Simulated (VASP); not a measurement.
Level of theory: PBE GGA, VASP's PBE PAW potentials (set 64) (plane waves; VASP 6.6.1).

VASP input:

### POSCAR
```
Ag(111) slab
1
    2.9327064093     0.0000000000     0.0000000000
   -1.4663526976     2.5397977540    -0.0000000000
   -0.0000000000    -0.0000000000    29.5780480550
Ag
6
Direct
  0.3333330000   0.6666670000   0.2976080000
  0.0000000000   0.0000000000   0.3785650000
  0.6666670000   0.3333330000   0.4595220000
  0.3333330000   0.6666670000   0.5404780000
  0.0000000000   0.0000000000   0.6214350000
  0.6666670000   0.3333330000   0.7023920000
```

### KPOINTS
```
Automatic mesh
0
Gamma
11 11 1
0 0 0
```

**INCAR**
```
# general
SYSTEM   =  Ag(111) slab
PREC     =  Normal
ENCUT    =  400   # plane-wave cut-off (eV)
LREAL    =  .FALSE.   # projection in real space or not
LASPH    =  .TRUE.   # aspherical one-centre terms

# electronic loop
EDIFF    =  1E-5
NELM     =  100
NELMIN   =  4
ALGO     =  Normal   # blocked Davidson
LMAXMIX  =  4   # l cut-off of mixed one-centre charges

# smearing
ISMEAR   =  1   # Methfessel-Paxton
SIGMA    =  0.1

# functional
GGA      =  PE   # PBE

# ions
IBRION   =  2   # conjugate gradients
NSW      =  50   # most ionic steps
ISIF     =  2
EDIFFG   =  -0.03   # ionic stop

# output
LWAVE    =  .TRUE.
LCHARG   =  .FALSE.

# other
LDIPOL   =  .TRUE.
IDIPOL   =  3
DIPOL    =  0.5 0.5 0.5
```

POTCAR, in this order: Ag (PBE.64 set). Program: vasp_std.

Output

OUTCAR:
```
 ion  position               nearest neighbor table
   1  0.333  0.667  0.298-   2 2.93   2 2.93   2 2.93
   2  0.000  0.000  0.379-   3 2.93   1 2.93   3 2.93   1 2.93   3 2.93   1 2.93
   3  0.667  0.333  0.460-   4 2.93   4 2.93   4 2.93   2 2.93   2 2.93   2 2.93
   4  0.333  0.667  0.540-   3 2.93   3 2.93   3 2.93   5 2.93   5 2.93   5 2.93
   5  0.000  0.000  0.621-   4 2.93   6 2.93   4 2.93   6 2.93   4 2.93   6 2.93
   6  0.667  0.333  0.702-   5 2.93   5 2.93   5 2.93
  LATTYP: Found a hexagonal cell.
 ALAT       =     2.9327064093
 C/A-ratio  =    10.0855810050
 Subroutine PRICEL returns:
 Original cell was already a primitive cell.
 Subroutine GETGRP returns: Found 12 space group operations
The static configuration has the point symmetry D_3d.
The dynamic configuration has the point symmetry D_3d.
 Subroutine INISYM returns: Found 12 space group operations
 Subroutine IBZKPT returns following result:
 Found     16 irreducible k-points:

 Following reciprocal coordinates:
            Coordinates               Weight
  0.000000  0.000000  0.000000      1.000000
  0.090909  0.000000  0.000000      6.000000
  0.181818  0.000000  0.000000      6.000000
  0.272727  0.000000  0.000000      6.000000
...
```

### OSZICAR
```
       N       E                     dE             d eps       ncg     rms          rms(c)
DAV:   1     0.374155497164E+03    0.37416E+03   -0.27868E+04  1248   0.123E+03
DAV:   2    -0.504513770821E+01   -0.37920E+03   -0.36002E+03  1390   0.290E+02
DAV:   3    -0.168101113165E+02   -0.11765E+02   -0.11629E+02  1374   0.514E+01
DAV:   4    -0.169678769585E+02   -0.15777E+00   -0.15753E+00  1492   0.620E+00
DAV:   5    -0.169708872073E+02   -0.30102E-02   -0.30100E-02  1429   0.817E-01    0.106E+01
DAV:   6    -0.157194907433E+02    0.12514E+01   -0.47611E+00  1269   0.149E+01    0.700E+00
DAV:   7    -0.156815601306E+02    0.37931E-01   -0.92724E-02  1332   0.150E+00    0.395E+00
DAV:   8    -0.156681640005E+02    0.13396E-01   -0.91515E-03  1360   0.102E+00    0.125E-01
DAV:   9    -0.156681198796E+02    0.44121E-04   -0.44823E-03  1411   0.924E-01    0.857E-02
DAV:  10    -0.156679960234E+02    0.12386E-03   -0.60465E-04  1417   0.319E-01    0.460E-02
DAV:  11    -0.156679358243E+02    0.60199E-04   -0.19330E-04  1356   0.653E-02    0.186E-02
DAV:  12    -0.156679230305E+02    0.12794E-04   -0.28775E-05   925   0.689E-02    0.911E-03
DAV:  13    -0.156679553101E+02   -0.32280E-04   -0.25257E-05   867   0.245E-02    0.597E-03
DAV:  14    -0.156680195233E+02   -0.64213E-04   -0.10400E-05   800   0.121E-02    0.429E-03
DAV:  15    -0.156680777507E+02   -0.58227E-04   -0.50033E-06   771   0.141E-02    0.237E-03
DAV:  16    -0.156681221174E+02   -0.44367E-04   -0.35308E-06   785   0.846E-03    0.182E-03
DAV:  17    -0.156681336645E+02   -0.11547E-04   -0.94001E-07   785   0.379E-03    0.759E-04
DAV:  18    -0.156681400134E+02   -0.63488E-05   -0.73405E-07   785   0.220E-03
   1 F= -.15668140E+02 E0= -.15668515E+02  d E =-.156681E+02
       N       E                     dE             d eps       ncg     rms          rms(c)
DAV:   1    -0.156685339017E+02   -0.40024E-03   -0.19121E-01  1290   0.201E+00    0.291E-02
DAV:   2    -0.156686401447E+02   -0.10624E-03   -0.11297E-03  1374   0.255E-01    0.252E-02
DAV:   3    -0.156686386882E+02    0.14565E-05   -0.44848E-05  1019   0.730E-02    0.134E-02
DAV:   4    -0.156686384692E+02    0.21905E-06   -0.86571E-06   799   0.289E-02
   2 F= -.15668638E+02 E0= -.15669038E+02  d E =-.498456E-03
       N       E                     dE             d eps       ncg     rms          rms(c)
DAV:   1    -0.156687055758E+02   -0.66888E-04   -0.90192E-01  1248   0.437E+00    0.634E-02
DAV:   2    -0.156692094033E+02   -0.50383E-03   -0.54378E-03  1332   0.560E-01    0.552E-02
DAV:   3    -0.156692013253E+02    0.80781E-05   -0.21636E-04  1371   0.157E-01    0.298E-02
DAV:   4    -0.156691947298E+02    0.65955E-05   -0.34840E-05   890   0.611E-02
   3 F= -.15669195E+02 E0= -.15669651E+02  d E =-.105472E-02
```

### OUTCAR
```
------------------------ aborting loop because EDIFF is reached ----------------------------------------
  FORCE on cell =-STRESS in cart. coord.  units (eV):
  Direction    XX          YY          ZZ          XY          YZ          ZX
  --------------------------------------------------------------------------------------
  Total       -1.2501973     -1.2501969     -0.4471181     -0.0000002      0.0000000     -0.0000000
  in kB       -9.0918429     -9.0918393     -3.2515890     -0.0000018      0.0000000     -0.0000000
  external PRESSURE =      -7.1450904 kB  Pullay stress =       0.0000000 kB
  volume of cell :      220.31
      direct lattice vectors                 reciprocal lattice vectors
     2.932706409  0.000000000  0.000000000     0.340981967  0.196866001  0.000000000
    -1.466352698  2.539797754  0.000000000     0.000000000  0.393732138  0.000000000
     0.000000000  0.000000000 29.578048055     0.000000000  0.000000000  0.033808857
 POSITION                                       TOTAL-FORCE (eV/Angst)
 -----------------------------------------------------------------------------------
     -0.00000      1.69320      8.81107         0.000000      0.000000      0.010075
      0.00000      0.00000     11.18962        -0.000000      0.000000      0.005822
      1.46635      0.84660     13.58875         0.000000     -0.000000     -0.010555
     -0.00000      1.69320     15.98930        -0.000000      0.000000      0.010555
     -0.00000      0.00000     18.38843        -0.000000      0.000000     -0.005822
      1.46635      0.84660     20.76697        -0.000000     -0.000000     -0.010075
 -----------------------------------------------------------------------------------
    total drift:                                0.000000     -0.000000      0.000000
  FREE ENERGIE OF THE ION-ELECTRON SYSTEM (eV)
  ---------------------------------------------------
  free  energy   TOTEN  =       -15.6691947298 eV

  energy  without entropy=      -15.6705645312  energy(sigma->0) =      -15.66965133

 reached required accuracy - stopping structural energy minimisation
```
(Selected blocks of OUTCAR.)

CONTCAR:
```
Ag(111) slab
   1.00000000000000
     2.9327064093000001    0.0000000000000000    0.0000000000000000
    -1.4663526976000001    2.5397977539999999    0.0000000000000000
     0.0000000000000000    0.0000000000000000   29.5780480550000000
  Ag
     6
Direct
     0.3333330000000032    0.6666669999999968    0.2978923195844552
     0.0000000000000000    0.0000000000000000    0.3783083075500500
     0.6666669999999968    0.3333330000000032    0.4594200985339519
     0.3333330000000032    0.6666669999999968    0.5405799014660481
     0.0000000000000000    0.0000000000000000    0.6216916924499500
     0.6666669999999968    0.3333330000000032    0.7021076804155448
```

The cell is a thin slab with vacuum, built from Ag (fcc): (111) face.
